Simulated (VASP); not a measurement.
# Cd4Hg2P5 (a cell with a defect) in VASP: notebook, part 2 of 3

VASP 6.6.1.

**3. Single point, LDA**

INCAR reads:

```
  PREC = Accurate
  ENCUT = 520
  EDIFF = 1E-7
  ISMEAR = -1
  SIGMA = 0.1
  LREAL = False
  LASPH = True
  NELM = 60
  ALGO = Normal
  ISIF = 2
  LWAVE = False
  LCHARG = True
  LELF = True
  LVHAR = True
  NBANDS = 60
```

KPOINTS reads:

```
regular mesh
0
Gamma
  3 3 2
```

POSCAR reads:

```
Cd4Hg2P5
1.0
    3.9506190000      4.4579820000      0.0128220000
    3.9678130000     -4.4731660000     -0.0230220000
    1.2380830000     -0.0307980000     -7.1148870000
Cd P Hg
4 5 2
Direct
    0.1641879569      0.8415873205      0.0131556825
    0.8628681369      0.1342866542      0.5024068756
    0.6742280061      0.3687966103      0.9428487783
    0.3591866662      0.6293637058      0.4308514359
    0.1870569423      0.1018049389      0.6754364041
    0.0833057860      0.1831350361      0.1911253140
    0.0410619280      0.4504409745      0.9565258653
    0.3924183140      0.3479983264      0.2418500772
    0.3321537688      0.4182381073      0.7517059931
    0.5882477761      0.8600753832      0.9481471536
    0.8472421231      0.6217345355      0.4554305312
```

Potentials or basis: VASP PAW LDA potentials, release 64 (Cd, P, Hg).

Started as:

```sh
> cat potpaw_LDA.64/Cd/POTCAR potpaw_LDA.64/P/POTCAR potpaw_LDA.64/Hg/POTCAR > POTCAR
> mpirun -np 1 vasp_std > vasp.out
```

OUTCAR:

```text
PREC = Accurate
   ENCUT = 520
   EDIFF = 1E-7
   ISMEAR = -1
   LREAL = False
   LASPH = True
   NELM = 60
   ISIF = 2

 ion  position               nearest neighbor table
   1  0.164  0.842  0.013-   7 2.46  10 2.51   6 2.61   5 2.71   4 3.50  10 3.53  11 3.55
   2  0.863  0.134  0.502-   5 2.43   6 2.44  11 2.91  11 3.12  10 3.56   3 3.75
   3  0.674  0.369  0.943-   7 2.20   8 2.57   9 2.61  10 3.02  10 3.05  11 3.65   2 3.75
   4  0.359  0.629  0.431-   8 2.30   9 2.48  11 2.94  11 3.03   1 3.50  10 3.64
   5  0.187  0.102  0.675-   9 2.14   2 2.43   1 2.71
   6  0.083  0.183  0.191-   8 2.07   7 2.24   2 2.44   1 2.61
   7  0.041  0.450  0.957-   9 2.20   3 2.20   6 2.24   1 2.46
   8  0.392  0.348  0.242-   6 2.07   4 2.30   3 2.57
   9  0.332  0.418  0.752-   5 2.14   7 2.20   4 2.48   3 2.61
  10  0.588  0.860  0.948-   1 2.51   3 3.02   3 3.05   1 3.53   2 3.56   4 3.64
  11  0.847  0.622  0.455-   2 2.91   4 2.94   4 3.03   2 3.12   1 3.55   3 3.65

  LATTYP: Found a triclinic cell.
 ALAT       =     7.9184531275
 B/A-ratio  =     0.7522436751
 C/A-ratio  =     1.2523267663
 COS(alpha) =     0.0067108198
 COS(beta)  =     0.5267703397
 COS(gamma) =     0.6617935397

  Lattice vectors:

 A1 = (  -7.9184320000,   0.0151840000,   0.0102000000)
 A2 = (  -3.9506190000,  -4.4579820000,  -0.0128220000)
 A3 = (  -5.2058960000,   4.5039640000,   7.1379090000)

Analysis of symmetry for initial positions (statically):
=====================================================================
 Subroutine PRICEL returns:
 Original cell was already a primitive cell.

 Routine SETGRP: Setting up the symmetry group for a
 triclinic supercell.

 Subroutine GETGRP returns: Found  1 space group operations
 (whereof  1 operations were pure point group operations)
 out of a pool of  2 trial point group operations.

The static configuration has the point symmetry C_1 .

Analysis of symmetry for dynamics (positions and initial velocities):
=====================================================================
 Subroutine PRICEL returns:
 Original cell was already a primitive cell.

 Routine SETGRP: Setting up the symmetry group for a
 triclinic supercell.

 Subroutine GETGRP returns: Found  1 space group operations
 (whereof  1 operations were pure point group operations)
 out of a pool of  2 trial point group operations.

The dynamic configuration has the point symmetry C_1 .

 Subroutine INISYM returns: Found  1 space group operations
 (whereof  1 operations are pure point group operations),
 and found     1 'primitive' translations

----------------------------------------------------------------------------------------

                                     Primitive cell

  volume of cell :     251.5235

  direct lattice vectors                    reciprocal lattice vectors
     3.950619000  4.457982000  0.012822000     0.126530371  0.112124863  0.021532581
     3.967813000 -4.473166000 -0.023022000     0.126102107 -0.111814930  0.022427419
     1.238083000 -0.030798000 -7.114887000    -0.000180010  0.000563870 -0.140584135

  length of vectors
     5.956606282  5.979404994  7.221870606     0.170427614  0.170021496  0.140585381

[... 66 lines left out ...]
   number of dos      NEDOS =    301   number of ions     NIONS =     11
   total plane-waves  NPLWV = 124416
   dimension x,y,z NGX =    48 NGY =   48 NGZ =   54
   dimension x,y,z NGXF=    96 NGYF=   96 NGZF=  108
   ions per type =               4   5   2
   NGX,Y,Z   is equivalent  to a cutoff of  13.40, 13.35, 12.43 a.u.
   NGXF,Y,Z  is equivalent  to a cutoff of  26.79, 26.69, 24.86 a.u.
 SYSTEM =  unknown system
   PREC   = accura    normal or accurate (medium, high low for compatibility)
   ISTART =      0    job   : 0-new  1-cont  2-samecut
   ICHARG =      2    charge: 1-file 2-atom 10-const
   ISPIN  =      1    spin polarized calculation?
   LNONCOLLINEAR =      F non collinear calculations
   LSORBIT =      F    spin-orbit coupling
   LASPH  =      T    aspherical Exc in radial PAW
   ENCUT  =  520.0 eV  38.22 Ry    6.18 a.u.  11.08 11.12 13.43*2*pi/ulx,y,z
   NELM   =     60;   NELMIN=  2; NELMDL= -5     # of ELM steps
   EDIFF  = 0.1E-06   stopping-criterion for ELM
   LREAL  =      F    real-space projection
   EDIFFG = 0.1E-05   stopping-criterion for IOM
   NSW    =      0    number of steps for IOM
   IBRION =     -1    ionic relax: 0-MD 1-quasi-New 2-CG
   NFREE  =      0    steps in history (QN), initial steepest desc. (CG)
   ISIF   =      2    stress and relaxation
   ISYM   =      2    0-nonsym 1-usesym 2-fastsym
   POTIM  = 0.5000    time-step for ionic-motion
   TEBEG  =    0.0;   TEEND  =   0.0 temperature during run
   PSTRESS=    0.0 pullay stress
   NELECT =      97.0000    total number of electrons
   NUPDOWN=      -1.0000    fix difference up-down
   EMIN   =  10.00;   EMAX   =-10.00  energy-range for DOS
   EFERMI =   0.00;   METHOD = LEGACY
   ISMEAR =    -1;   SIGMA  =   0.10  broadening in eV -4-tet -1-fermi 0-gaus
   EFERMI_NEDOS =   21; number of points for ismear=-14 and -15
   IALGO  =     38    algorithm
   IMIX   =      4    mixing-type and parameters
     AMIX     =   0.40;   BMIX     =  1.00
     AMIX_MAG =   1.60;   BMIX_MAG =  1.00
  volume/ion in A,a.u.               =      22.87       154.31
  Fermi-wavevector in a.u.,A,eV,Ry     =   1.191624  2.251843 19.319832  1.419968
  Thomas-Fermi vector in A             =   2.327681
   LORBIT       =      0    0 simple, 1 ext, 2 COOP (PROOUT), +10 PAW based schemes
   GGA     = CA    functional components
   LHFCALC =     F    Hartree Fock is set to
   AEXX    =    0.0000 exact exchange contribution
   IVDW    =     0    specifies the selected vdW correction
   LEPSILON=     F    determine dielectric tensor
   LRPA    =     F    only Hartree local field effects (RPA)
 non-spin polarized calculation
  energy-cutoff  :      520.00
  volume of cell :      251.52
 maximum number of plane-waves:      6792
 NGX is ok and might be reduce to    48
   NGX = 23   NGY = 23   NGZ = 27

 number of electron      97.0000000 magnetization

 Free energy of the ion-electron system (eV)
  ---------------------------------------------------
  ext. energy  EPLUGINS =         0.00000000
  ---------------------------------------------------
  free energy    TOTEN  =       -34.49289005 eV

  energy without entropy =      -34.35561904  energy(sigma->0) =      -34.42425454

 E-fermi :   3.3196     XC(G=0): -10.2005

 val. band max:        3.2178645252   @ k =   0.3333   0.0000   0.0000
 cond. band min:       3.3696520203   @ k =   0.0000   0.3333  -0.0000
 fundamental gap:      0.1517874951
 Fermi energy:         3.3196476461

 k-point     1 :       0.0000    0.0000    0.0000
  band No.  band energies     occupation
      1     -10.8970      2.00000
      2      -9.2225      2.00000
      3      -8.1508      2.00000
      4      -6.7822      2.00000
      5      -6.5175      2.00000
      6      -6.3435      2.00000
[... 619 lines left out ...]
     59       7.5614      0.00000
     60       7.8587      0.00000

------------------------ aborting loop because EDIFF is reached ----------------------------------------

  FORCE on cell =-STRESS in cart. coord.  units (eV):
  Direction    XX          YY          ZZ          XY          YZ          ZX
  --------------------------------------------------------------------------------------
  -------------------------------------------------------------------------------------
  Total        5.9998411      3.6918618      5.0256910      5.0714956      1.4808235     -3.5698469
  in kB       38.2183349     23.5167581     32.0131050     32.3048753      9.4326845    -22.7395364
  external PRESSURE =      31.2493993 kB  Pullay stress =       0.0000000 kB

 VOLUME and BASIS-vectors are now :
 -----------------------------------------------------------------------------
  energy-cutoff  :      520.00
  volume of cell :      251.52
      direct lattice vectors                 reciprocal lattice vectors
     3.950619000  4.457982000  0.012822000     0.126530371  0.112124863  0.021532581
     3.967813000 -4.473166000 -0.023022000     0.126102107 -0.111814930  0.022427419
     1.238083000 -0.030798000 -7.114887000    -0.000180010  0.000563870 -0.140584135

 POSITION                                       TOTAL-FORCE (eV/Angst)
 -----------------------------------------------------------------------------------
      4.00419     -3.03302     -0.11087        -0.835577     -2.076197     -0.291219
      4.56371      3.23049     -3.56660        -0.730367     -0.832348     -0.397460
      5.29426      1.32697     -6.70811        -2.796133     -2.093686      0.359664
      4.44964     -1.22727     -3.07534         0.965775     -1.564234     -0.695050
      1.97918      0.35770     -4.80560        -0.041306      1.406326     -0.474435
      1.29238     -0.45370     -1.36298        -0.395256     -0.325398      1.200512
      3.13374     -1.86130     -6.81542         2.096214      1.970887     -0.472832
      3.23052      0.18529     -1.72372         0.311940      2.223626      0.542560
      3.90238     -0.41326     -5.35367        -0.441359     -0.116628     -0.188411
      6.91045     -1.25406     -6.75822         1.611394      1.411061      0.453775
      6.37792      0.98184     -3.24379         0.254675     -0.003410     -0.037103
 -----------------------------------------------------------------------------------
    total drift:                                0.000457      0.000420      0.000672

  FREE ENERGIE OF THE ION-ELECTRON SYSTEM (eV)
  ---------------------------------------------------
  free  energy   TOTEN  =       -34.4928900483 eV

  energy  without entropy=      -34.3556190392  energy(sigma->0) =      -34.42425454
```

Run time: 3.2 min. Hardware: 1 thread of Intel Xeon 6975P-C (Granite Rapids), shared host; peak memory 0.32 GiB.

What came out:

| Property | Result |
| --- | --- |
| Free energy | -34.4929 eV |
| Pressure | 3.1 GPa |
| Largest force | 3.512 eV/Å |
| Band gap on the k mesh | none (metal or under the smearing width) |

Forces on the atoms (eV/Å):
```
Cd  -0.836 -2.076 -0.291
Cd  -0.730 -0.832 -0.397
Cd  -2.796 -2.094  0.360
Cd   0.966 -1.564 -0.695
P   -0.041  1.406 -0.474
P   -0.395 -0.325  1.201
P    2.096  1.971 -0.473
P    0.312  2.224  0.543
P   -0.441 -0.117 -0.188
Hg   1.611  1.411  0.454
Hg   0.255 -0.003 -0.037
```

Caveat: the k mesh is coarse (spacing up to 0.44 Å⁻¹), so the values aren't converged. Spin-orbit coupling is left out, which matters for the levels of Hg.

(Continued in part 3 of 3.)
